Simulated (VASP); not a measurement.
# GdP (Fm-3m) in VASP: a series of runs, part 2 of 2

VASP 6.6.1. The steps go on from the part before.

### 4 Single point, PBEsol, collinear spin, ferromagnetic start (23.04 Å³/atom)

This run uses another cell than the first one, of 23.04 Å³/atom.

File INCAR:

```
PREC = Accurate ; ENCUT = 520
EDIFF = 1E-6 ; ISMEAR = 0
SIGMA = 0.05 ; LREAL = False
LASPH = True ; NELM = 150
ALGO = Normal ; ISIF = 2
LWAVE = False ; LCHARG = True
ISPIN = 2 ; MAGMOM = 7.62 0
LORBIT = 11 ; LMAXMIX = 6
GGA = PS ; LELF = True
LVHAR = True ; NBANDS = 22
```

File KPOINTS:

```
Automatic mesh
0
Gamma
  10 10 10
```

File POSCAR:

```
GdP
1.0
    0.0000000000      2.8454955803      2.8454955803
    2.8454955803      0.0000000000      2.8454955803
    2.8454955803      2.8454955803      0.0000000000
Gd P
1 1
Direct
    0.5000000000      0.5000000000      0.5000000000
    0.0000000000      0.0000000000      0.0000000000
```

Potentials or basis: VASP PAW PBE potentials, release 64 (Gd, P).

The run is started by

```console
> cat potpaw_PBE.64/Gd/POTCAR potpaw_PBE.64/P/POTCAR > POTCAR
> mpirun -np 1 vasp_std > vasp.out
```

OUTCAR:

```text
PREC = Accurate
   ENCUT = 520
   EDIFF = 1E-6
   ISMEAR = 0
   LREAL = False
   LASPH = True
   NELM = 150
   ISIF = 2
   ISPIN = 2
   LORBIT = 11
   GGA = PS

 ion  position               nearest neighbor table
   1  0.500  0.500  0.500-   2 2.85   2 2.85   2 2.85   2 2.85   2 2.85   2 2.85
   2  0.000  0.000  0.000-   1 2.85   1 2.85   1 2.85   1 2.85   1 2.85   1 2.85

  LATTYP: Found a face centered cubic cell.
 ALAT       =     5.6909911606

  Lattice vectors:

 A1 = (   0.0000000000,   2.8454955803,   2.8454955803)
 A2 = (   2.8454955803,   0.0000000000,   2.8454955803)
 A3 = (   2.8454955803,   2.8454955803,   0.0000000000)

Analysis of symmetry for initial positions (statically):
=====================================================================
 Subroutine PRICEL returns:
 Original cell was already a primitive cell.

 Routine SETGRP: Setting up the symmetry group for a
 face centered cubic supercell.

 Subroutine GETGRP returns: Found 48 space group operations
[... 794 lines left out ...]
  band No.  band energies     occupation
      1     -37.2185      1.00000
      2     -15.3918      1.00000
      3     -15.3918      1.00000
      4     -15.3918      1.00000
      5      -6.1495      1.00000
      6       3.8444      1.00000
[... 589 lines left out ...]
     21      11.8290      0.00000
     22      14.2206      0.00000

 [... further k-points ...]
[... 5 lines left out ...]
  --------------------------------------------------------------------------------------
  -------------------------------------------------------------------------------------
  Total       -0.4435767     -0.4435767     -0.4435767      0.0000000     -0.0000000      0.0000000
  in kB      -15.4232376    -15.4232376    -15.4232376      0.0000000     -0.0000000      0.0000000
  external PRESSURE =     -15.4232376 kB  Pullay stress =       0.0000000 kB

 VOLUME and BASIS-vectors are now :
 -----------------------------------------------------------------------------
  energy-cutoff  :      520.00
  volume of cell :       46.08
      direct lattice vectors                 reciprocal lattice vectors
     0.000000000  2.845495580  2.845495580    -0.175716316  0.175716316  0.175716316
     2.845495580  0.000000000  2.845495580     0.175716316 -0.175716316  0.175716316
     2.845495580  2.845495580  0.000000000     0.175716316  0.175716316 -0.175716316

 POSITION                                       TOTAL-FORCE (eV/Angst)
 -----------------------------------------------------------------------------------
      2.84550      2.84550      2.84550        -0.000000      0.000000     -0.000000
      0.00000      0.00000      0.00000         0.000000     -0.000000      0.000000
 -----------------------------------------------------------------------------------
    total drift:                                0.000000     -0.000000      0.000000

  FREE ENERGIE OF THE ION-ELECTRON SYSTEM (eV)
  ---------------------------------------------------
  free  energy   TOTEN  =       -21.0695801682 eV

  energy  without entropy=      -21.0693571518  energy(sigma->0) =      -21.06946866

 total charge

# of ion       s       p       d       f       tot
--------------------------------------------------
    1        2.026   5.610   0.537   6.993  15.166
    2        1.028   1.527   0.000   0.000   2.555
--------------------------------------------------
tot          3.054   7.136   0.537   6.993  17.721

 magnetization (x)

# of ion       s       p       d       f       tot
--------------------------------------------------
    1       -0.005  -0.075   0.075   6.804   6.799
    2       -0.008  -0.052   0.000   0.000  -0.060
--------------------------------------------------
tot         -0.013  -0.126   0.075   6.804   6.739
```

stdout:

```text
POSCAR found type information on POSCAR GdP
 POSCAR found :  2 types and       2 ions
 scaLAPACK will be used
 -----------------------------------------------------------------------------
|                                                                             |
|                                                                             |
|     You enforced a specific xc type in the INCAR file but a different       |
|     I HOPE YOU KNOW WHAT YOU ARE DOING!                                     |
|                                                                             |
 -----------------------------------------------------------------------------

 LDA part: xc-table for (Slater+PW92), standard interpolation
 POSCAR, INCAR and KPOINTS ok, starting setup
 FFT: planning ... GRIDC
 FFT: planning ... GRID_SOFT
 FFT: planning ... GRID
 WAVECAR not read
 entering main loop
```

It took 2.6 min on 1 thread of Intel Xeon Platinum 8559C (Emerald Rapids), shared host; peak memory 0.25 GiB.

Results:

```
Free energy                                           : -21.0696 eV
Pressure                                              : -1.5 GPa
Band gap on the k mesh                                : zero (filled and empty bands overlap)
Net moment                                            : 6.98 μB per cell
Site moments                                          : Gd +6.80; P -0.06 μB
Valence electrons inside the program's atomic spheres : Gd 15.17; P 2.56
```

Caveat: the PAW data sets were made with another functional, which shifts forces and pressure a little; spin-orbit coupling is left out, which moves the levels of the heavy elements; a cell with one magnetic atom can't hold antiferromagnetic order, which such compounds often take; semilocal functionals describe open f shells poorly, which spoils levels, moments and volumes. The state reached can hang on the start; a lower one may exist.

### 5 Single point, PBEsol, collinear spin, ferromagnetic start (23.49 Å³/atom)

This run uses another cell than the first one, of 23.49 Å³/atom.

File INCAR:

```
SYSTEM = GdP
PREC = Accurate ; ENCUT = 520
EDIFF = 1E-7 ; ISMEAR = 0
SIGMA = 0.05 ; LREAL = .FALSE.
LASPH = .TRUE. ; NELM = 150
ALGO = Normal ; ISIF = 2
LWAVE = .FALSE. ; LCHARG = .FALSE.
ISPIN = 2 ; MAGMOM = 7.62 0
LORBIT = 11 ; LMAXMIX = 6
GGA = PS ; NBANDS = 22
```

File KPOINTS:

```
Automatic mesh
0
G
  10 10 10
  0 0 0
```

File POSCAR:

```
GdP
1.0
    0.0000000000      2.8639733421      2.8639733421
    2.8639733421      0.0000000000      2.8639733421
    2.8639733421      2.8639733421      0.0000000000
Gd P
1 1
Direct
    0.5000000000      0.5000000000      0.5000000000
    0.0000000000      0.0000000000      0.0000000000
```

The run is started by

```console
> cat potpaw_PBE.64/Gd/POTCAR potpaw_PBE.64/P/POTCAR > POTCAR
> mpirun -np 1 vasp_std > vasp.out
```

Wall time 2.3 min (1 thread of Intel Xeon Platinum 8559C (Emerald Rapids), shared host); peak memory 0.25 GiB.

It converged, with:

```yaml
Free_energy: -21.0565 eV
Pressure: -3.1 GPa
Band_gap_on_the_k_mesh: zero (filled and empty bands overlap)
Net_moment: 6.98 μB per cell
Site_moments: Gd +6.80; P -0.06 μB
Valence_electrons_inside_the_program's_atomic_spheres: Gd 15.15; P 2.55
```

Levels at points of the mesh, in eV from the Fermi level:
Spin up:
```
           k point  band 11  band 12  band 13  band 14  band 15  band 16  band 17  band 18  band 19  band 20
(0.00, 0.00, 0.00)    -4.06    -4.06     0.69     0.69     0.69     1.27     1.27     1.27     2.07     2.07
(0.50, 0.00, 0.00)    -4.07    -4.05    -4.03    -2.11    -2.11     4.08     4.08     4.13     4.39     7.59
(0.50, 0.50, 0.00)    -4.08    -4.08    -2.32    -0.70    -0.35    -0.35     3.25     4.34     4.99     4.99
```
Spin down:
```csv
k point,band 5,band 6,band 7,band 8,band 9,band 10,band 11,band 12
"(0.00, 0.00, 0.00)",-10.21,-0.28,-0.28,-0.28,1.01,1.25,1.25,1.25
"(0.50, 0.00, 0.00)",-8.45,-4.06,-1.92,-1.92,0.97,1.07,1.07,1.18
"(0.50, 0.50, 0.00)",-9.30,-2.03,-0.70,-0.70,-0.24,1.12,1.14,1.17
```

Caveat: the cell stands under tension; the PAW data sets were made with another functional, which shifts forces and pressure a little; spin-orbit coupling is left out, which moves the levels of the heavy elements; a cell with one magnetic atom can't hold antiferromagnetic order, which such compounds often take; semilocal functionals describe open f shells poorly, which spoils levels, moments and volumes. The state reached can hang on the start; a lower one may exist.

### 6 Summary

```tsv
cell	gap on the mesh (eV)	pressure (GPa)	moment (μB)
a = 3.944 Å, angles 60.0°, 2 atoms	none	3.9	6.98
a = 3.971 Å, angles 60.0°, 2 atoms	none	1.9	6.98
a = 4.024 Å, angles 60.0°, 2 atoms	none	-1.5	6.98
a = 4.050 Å, angles 60.0°, 2 atoms	none	-3.1	6.98
```

Alike in all rows: task single point; level PBEsol; potentials or basis VASP PAW PBE potentials, release 64 (Gd, P); spin collinear, ferromagnetic start; k mesh 10 × 10 × 10; cutoff (eV) 520; smearing gaussian 0.05 eV.

Caveats: the PAW data sets were made with another functional, which shifts forces and pressure a little; spin-orbit coupling is left out, which moves the levels of the heavy elements; a cell with one magnetic atom can't hold antiferromagnetic order, which such compounds often take; semilocal functionals describe open f shells poorly, which spoils levels, moments and volumes; the cell stands under pressure (at least some runs); the cell stands under tension (at least some runs).

Total energies depend on the potentials used, so only differences within one code and one set of settings carry meaning.
